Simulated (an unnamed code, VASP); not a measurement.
# HfO2 in two plane-wave programs, part 3 of 3

One calculation is typed for both programs; each brings its own data sets. How far apart do they land? The cell is taken from a series of runs on this material, whose earlier steps may have relaxed, scaled, displaced or heated it; both programs get it as it stands.

VASP 6.6.1 and the unnamed code.

So far: Set-up; VASP: zone-centre phonons, LDA.

## Step 3: unnamed code: zone-centre phonons, LDA

Level of this step: the unnamed code beside VASP: Kohn-Sham DFT, plane waves, LDA (unnamed code).

The unnamed code runs on its default PAW (the set named soft_2) files.

The same cell, functional (in two slightly different forms) and mesh now go to the unnamed code, which takes its cutoff from its data sets.

Contents of input.yaml:

```yaml
crystal:
  lattice:
    - [3.195681106, 0.0, 0.0]
    - [-1.597840553, 2.7675410202, 0.0]
    - [0.0, 0.0, 28.308]
  atoms:
    - { symbol: Hf, position: [0.0, 0.0, 0.3532570298] }
    - { symbol: O, position: [0.3333333333, 0.6666666667, 0.386969607] }
    - { symbol: O, position: [0.6666666667, 0.3333333333, 0.3195444526] }
  periodic: [true, true, false]
kpoints:
  mp_grid: { grid: [12, 12, 1] }
hamiltonian:
  xc: lda
scf:
  occupations: { method: fixed }
output:
  eigenvalues: true
phonons:
  method: dfpt
  dielectric: true
  raman: true
```

The run is started by

```
dft run input.yaml --threads 4 --pin off --max-ram 14336MiB --backend cpu --events-out ev --progress --plain --runs-dir out
```

Numbers of over 12 decimals in the logs are rounded to 6 here.

What it wrote:

```text
Warning: phonons.dielectric: true without phonons.rigid_motions: the static dielectric tensor ε⁰ will be withheld (ε∞, Z* and the rows of modes are given); for a crystal or a slab, whose only rigid motions are the translations, set phonons.rigid_motions: translations
Warning: crystal.symmetry: narrowed to the stabiliser of the run's FFT grids — unitary ops 12 → 6. A phonons.method: dfpt run fills in the rows of the dynamical matrix that it does not solve by its symmetry operations, which is exact only for operations that map its FFT grids onto themselves: filled in by any other, the frequencies could depend on the order in which like atoms are typed, or, by more than the grids' own error, on where the crystal sits among the grids' points. Excluded: 6 operations. The run can therefore solve more perturbations, solve them on more k-points, or both, and cost more. [rest of the remark cut]
Engine: dft, x86_64-unknown-linux-gnu
Pseudopotentials: kind: paw
Pseudopotential: Hf, paw, valence charge 26, recommended cutoff 420 eV (normal), Hf.paw
Pseudopotential: O, paw, valence charge 6, recommended cutoff 420 eV (normal), O.paw
Functional definition: SPW92
  exchange = slater_x
  correlation = pw_c
Crystal: 3 atoms, lattice volume = 250.361 Å³
Basis set: ecut = 420 eV, 4931 PW (Γ), exchange–correlation on 48×48×384 points (8 copies of the dense FFT grid, shifted against one another)
Bands: 23, of which v1, the nominal top of the filled ones, is band 19 counted from 1 (18 counted from 0)
Symmetry: 12 space group operations
k-points: 43 of 144 (irreducible under 2 space group operations, time reversal used)
Non-local potential: Hf, projectors of the file, l = 0: 3, l = 1: 2, l = 2: 2, l = 3: 3
Non-local potential: O, projectors of the file, l = 0: 2, l = 1: 2, l = 2: 1
PAW form: soft (Blöchl's): semilocal exchange-correlation on the pseudo side does not see the compensation charge
PAW frozen core: Hf, regenerated for the run's functional, and the local potential with it (the file was generated under x = pbe(κ = 0.804, μ = 0.219515), c = pbe(β = 0.066725))
PAW frozen core: O, regenerated for the run's functional, and the local potential with it (the file was generated under x = pbe(κ = 0.804, μ = 0.219515), c = pbe(β = 0.066725))
PAW one-centre angular grid: Hf, 590 points (default); XC on 64 Gauss nodes
PAW one-centre angular grid: O, 110 points (default); XC on 64 Gauss nodes
Initial density: superposition of atomic densities (neutral atoms: chi_scale 0, normalization atom), corrected by the library's trained network
Initial wavefunctions: pseudopotential atomic-orbital guess
Functional: x = slater, c = lda
SCF iter   1: F=—  HF=-16592.174013 eV  |F-HF|=—  |Δ(HF+E_count)|=         —  Δρ=8.04e-3  dr2=1.67e-1  ethr=1.77e-3  ⟨swp⟩=6.8  Hψ=5541  notcnv=0  defer=85
preconditioner: auto → none  [insulator: Δε(μ)=4.638 eV  Ē_g=17.693 eV  n_scr=16 (ndim 8)  ℏωp=14.1 eV  f_vac=0.831  ε∞_Penn≈1.6]
SCF iter   2: F=—  HF=-16592.160124 eV  |F-HF|=—  |Δ(HF+E_count)|=   1.39e-2  Δρ=6.85e-3  dr2=9.57e-2  ethr=4.39e-4  ⟨swp⟩=4.1  Hψ=2750  notcnv=0  defer=85
SCF iter   3: F=—  HF=-16592.134833 eV  |F-HF|=—  |Δ(HF+E_count)|=   2.53e-2  Δρ=8.55e-4  dr2=9.06e-4  ethr=2.52e-4  ⟨swp⟩=2.9  Hψ=2016  notcnv=0  defer=85
SCF iter   4: F=—  HF=-16592.134978 eV  |F-HF|=—  |Δ(HF+E_count)|=   1.45e-4  Δρ=1.70e-4  dr2=2.71e-5  ethr=2.38e-6  ⟨swp⟩=3.8  Hψ=2627  notcnv=0  defer=85
SCF iter   5: F=—  HF=-16592.135018 eV  |F-HF|=—  |Δ(HF+E_count)|=   4.07e-5  Δρ=4.09e-5  dr2=2.17e-6  ethr=7.12e-8  ⟨swp⟩=3.8  Hψ=2600  notcnv=0  defer=85
SCF iter   6: F=—  HF=-16592.135020 eV  |F-HF|=—  |Δ(HF+E_count)|=   1.31e-6  Δρ=1.29e-5  dr2=5.42e-7  ethr=5.71e-9  ⟨swp⟩=3.1  Hψ=2241  notcnv=0  defer=85
SCF iter   7: F=—  HF=-16592.135020 eV  |F-HF|=—  |Δ(HF+E_count)|=   2.00e-7  Δρ=3.85e-6  dr2=4.06e-8  ethr=1.43e-9  ⟨swp⟩=3.6  Hψ=2268  notcnv=0  defer=85
SCF iter   8: F=—  HF=-16592.135020 eV  |F-HF|=—  |Δ(HF+E_count)|=   7.13e-9  Δρ=1.22e-6  dr2=2.97e-9  ethr=1.07e-10  ⟨swp⟩=3.0  Hψ=2309  notcnv=0  defer=86
SCF iter   9: F=-16592.135020 eV  HF=-16592.135020 eV  |F-HF|=2.18e-11  |Δ(HF+E_count)|=   1.11e-9  Δρ=9.69e-8  dr2=1.07e-11  ethr=1.00e-12  ⟨swp⟩=22.0  Hψ=11989  notcnv=0
SCF 1 converged in 9 iterations: F = -16592.135020 eV  dr2 = 1.07e-11
  greatest PAW one-centre occupation: 0.999 electrons in one spin orbital (limit 2), on the Hf atom at site 0 (counted from 0), in its partial waves of l = 3
DFPT response loops at Γ: preconditioner auto → none (the input reference at scf.mixing.eps_inf says where Resta's filter doesn't serve); β = 0.50; Broyden in place of MSR1
── the response to a field inside a basis, on 12×12×1 k-points: an SCF that follows is theirs, and a resumed run solves both again ──
Bands: 20, of which v1, the nominal top of the filled ones, is band 19 counted from 1 (18 counted from 0)
k-points: 42 of 144 (irreducible under 2 space group operations, time reversal used)
Initial density: handed on by an earlier stage of this run
Initial wavefunctions: pseudopotential atomic-orbital guess (no wavefunctions were taken with the density)
Eigensolver: Dense (42 Hₖ)
SCF iter   1: F=—  HF=-16592.137448 eV  |F-HF|=—  |Δ(HF+E_count)|=         —  Δρ=2.40e-4  dr2=2.66e-5  ethr=1.00e-1
preconditioner: auto → none  [insulator: Δε(μ)=4.905 eV  Ē_g=16.116 eV  n_scr=16 (ndim 8)  ℏωp=14.1 eV  f_vac=0.829  ε∞_Penn≈1.8]
SCF iter   2: F=—  HF=-16592.137439 eV  |F-HF|=—  |Δ(HF+E_count)|=   8.80e-6  Δρ=1.10e-4  dr2=1.48e-5  ethr=7.00e-8
SCF iter   3: F=—  HF=-16592.137438 eV  |F-HF|=—  |Δ(HF+E_count)|=   1.56e-6  Δρ=7.12e-5  dr2=5.40e-6  ethr=3.90e-8
SCF iter   4: F=—  HF=-16592.137436 eV  |F-HF|=—  |Δ(HF+E_count)|=   1.51e-6  Δρ=1.04e-5  dr2=8.05e-8  ethr=1.42e-8
SCF iter   5: F=—  HF=-16592.137436 eV  |F-HF|=—  |Δ(HF+E_count)|=   6.14e-9  Δρ=2.63e-6  dr2=4.52e-9  ethr=2.12e-10
SCF iter   6: F=—  HF=-16592.137436 eV  |F-HF|=—  |Δ(HF+E_count)|=  6.91e-11  Δρ=7.02e-7  dr2=3.89e-10  ethr=1.19e-11
SCF iter   7: F=-16592.137436 eV  HF=-16592.137436 eV  |F-HF|=4.37e-11  |Δ(HF+E_count)|=  5.46e-11  Δρ=1.22e-7  dr2=1.89e-11  ethr=1.02e-12
SCF 1 converged in 7 iterations: F = -16592.137436 eV  dr2 = 1.89e-11
DFPT response loops at Γ: mixed as the last ones told, above
DFPT response loops at Γ: mixed as the last ones told, above
DFPT response loops at Γ: mixed as the last ones told, above
SCF converged after 9 iterations
Free energy (F): -16592.135020 eV
Harris-Foulkes:  -16592.135020 eV  (|F-HF|=2.18e-11)
Internal energy: -16592.135020 eV  (E = F + TS)
E sigma→0 (E₀):  -16592.135020 eV
Fermi energy:    -8.195801 eV
--- Per-component energies (eV) ---
  E_band       = -824.712444
  E_kinetic    = 771.349113
  E_local      = -98296.954396  (includes V_loc(G=0)·N_el)
  E_nonlocal   = -1130.951521
  E_hartree    = 48471.647733
  E_xc         = -442.146613
  E_vxc        = -452.544380  (∫ρ·V_xc dr)
  E_paw        = -6980.548390  (= ΣΔE_a)
  E_vpaw       = 1341.088463  (= ΣTr[D̂ρ^β])
  E_aug_tail   = 0.005056  (compensation charges beyond the density's cutoff)
  E_ewald      = 41012.812913
  E_core_change = 2.651086  (= ΣΔE_core)
  E_smearing   = -0.000000  (= −TS)
  E_closure    = 0.000000  (closes the sum)
  Σ components = -16592.135020   (vs F -16592.135020, Δ=0.00e0)
--- Band table (eV; the first three rows and the last of 43) ---
  k-point 0: bands = [... 15 lower, -11.6142, -8.8860, -8.3786, -8.3786, -3.0155, -3.0155, -2.5386, -0.5969]
  k-point 1: bands = [... 15 lower, -11.5236, -8.8229, -8.6509, -8.4906, -3.0205, -2.8352, -2.3256, -0.5396]
  k-point 2: bands = [... 15 lower, -11.2880, -9.4336, -8.7533, -8.4901, -3.0757, -2.3791, -1.8966, -0.4137]
  k-point 42: bands = [... 15 lower, -10.6713, -9.6250, -9.4774, -8.4845, -2.8582, -2.0634, -1.4055, 1.6892]
--- Phonons (Γ-DFPT): 6 representative perturbations + reference, on 43 of 144 k-points (Σ response iterations 25) ---
  ASR residual: 1.515e-4 → 0.000e0 eV/Å²; symmetrization residual: 1.866e-5 eV/Å²
  The last average, over the group as it would stand without the narrowing to the FFT grids, took up to 1.092e-5 eV/Å² of the zone centre's force constants
  ASR residual per site (eV/Å²): 2.88e-5 1.52e-4 1.34e-4
  Γ frequencies (cm⁻¹): 0.00 0.00 0.00 292.17 292.17 538.07 538.07 541.08 561.46
  ε∞ (high-frequency dielectric tensor):
        1.627922     0.000000     0.000000
        0.000000     1.627922    -0.000000
        0.000000    -0.000000     1.103659
  α∞ (the layer's polarisability for a field applied outside it; Å, Gaussian; ε∞ is over the cell's 28.308 Å):
        1.414507     0.000000     0.000000
        0.000000     1.414507    -0.000000
        0.000000    -0.000000     0.233510
  ε⁰ (static dielectric tensor): not given — the deck does not say what the cell's rigid motions are, and on a molecule in a box or a wire the rigid rotations would enter the sum over the modes at Γ. For a crystal or a slab, whose only rigid motions are the translations, set phonons.rigid_motions: translations.
  Born effective charges Z* (e; rows j = field, columns β = displacement):
    site 0:
         6.15346    0.00000   -0.00000
         0.00000    6.15346    0.00000
         0.00000   -0.00000    0.90262
    site 1:
        -3.07673    0.00000    0.00000
         0.00000   -3.07673   -0.00000
         0.00000    0.00000   -0.45131
    site 2:
        -3.07673    0.00000    0.00000
         0.00000   -3.07673   -0.00000
         0.00000    0.00000   -0.45131
  Z* charge neutrality: 5.505e-5 e pre-enforcement
  k-mesh period / interband length: 38.3 Å / 1.36 Å = 28.29 at k = (0.0000, 0.0000, 0.0000), direct gap 5.363 eV — 14 or more, which is no proof of convergence; an axis of the mesh has one division: compare the results on two meshes, or along an axis of vacuum in a longer cell
  Raman tensors (in the event stream and the table raman_tensors.tsv): an entry may err by 3.6e-2 Å², one of the second-order susceptibility by 3.9e-21 pm/V (basis, points and sum rule); their sum over the sites missed zero by 4.441e-16 Å² ahead of its enforcement
  optical modes at Γ without the LO–TO term, one row a degenerate level:
      ω (cm⁻¹)  modes    IR ((D/Å)²/amu)  static Raman (Å⁴/amu)  depolarisation
        292.17      2            64.3906                 0.0000               —
        538.07      2             0.0000                46.8834           0.750
        541.08      1             0.6927                 0.0000               —
        561.46      1             0.0000                16.8168           0.074
```

The job ended after 2.8 min (4 threads of AMD EPYC 7R13 (Zen 3), shared host; peak memory 2 GiB).

In the SCF lines HF is the Harris–Foulkes energy and dr2 the Hartree energy of the density residual, in eV; the loop may stop once dr2 is under the threshold and the program's other checks hold. Hψ counts applications of the Hamiltonian.

## Step 4: Comparison

Known differences besides the potentials themselves: the two LDA forms differ slightly; fixed occupations in the unnamed code, narrow Gaussian smearing in VASP; the unnamed code cuts the interaction across the vacuum, VASP repeats the sheet without a dipole correction; VASP's response is taken on the typed mesh, the unnamed code refines its own for the field response alone; the data sets hold 38 valence electrons in the unnamed code (on its default PAW (the set named soft_2) files) and 22 in VASP; the cutoff is 420 eV in the unnamed code and 600 eV in VASP; VASP's log shows a relativistic correction to its local exchange, the unnamed code's none. Total energies have different zeros and are not compared.

The two programs side by side:

```
                  quantity  unnamed  VASP  difference
optical mode 1 to 2 (cm⁻¹)   292.2  294.2     -0.70 %
optical mode 3 to 4 (cm⁻¹)   538.1  536.7     +0.26 %
     optical mode 5 (cm⁻¹)   541.1  537.4     +0.69 %
     optical mode 6 (cm⁻¹)   561.5  561.2     +0.05 %
```

Not compared: the dielectric constant (it scales with the vacuum, whose height the programs need not share). Modes are paired by rising frequency, not by their patterns, so a pair may set unlike modes beside each other; they are those without the splitting of longitudinal modes. Where the cell holds vacuum, a pressure given here is an average over it and none of the material.

## Step 5: Outcome

```
r.m.s. difference of the optical zone-centre modes, each program's sorted by frequency (zone-centre phonons, LDA) : 2.1 cm⁻¹
difference in optical mode 1 to 2 (zone-centre phonons, LDA)                                                      : -0.7 %
```

What this shows: The r.m.s. difference of the optical zone-centre modes, each program's sorted by frequency is 2.1 cm⁻¹ (zone-centre phonons, LDA). The data sets hold unlike numbers of valence electrons (38 in the unnamed code and 22 in VASP), so part of the differences may come from the potentials. Among the rows given in per cent, the largest difference of the zone-centre phonons, LDA pair is in optical mode 1 to 2, -0.7 %. Such differences can come from data sets, numerical settings and the points named under the comparisons, not from the functional's error against experiment.

[Lines on the potential files, build, host, timing and source positions are cut from VASP's logs without a mark.]

[Logs are printed without paths, hosts, clocks, repeated set-up lines and the standing remarks that a program may print on its own settings, such as how far it seeks lower states.]

[Hosts, paths, dates, database ids (printed as entryN), source tags and the programs' standing remarks are cut or masked in the printed files.]

[VASP runs that did not converge can be left out without a line of their own.]
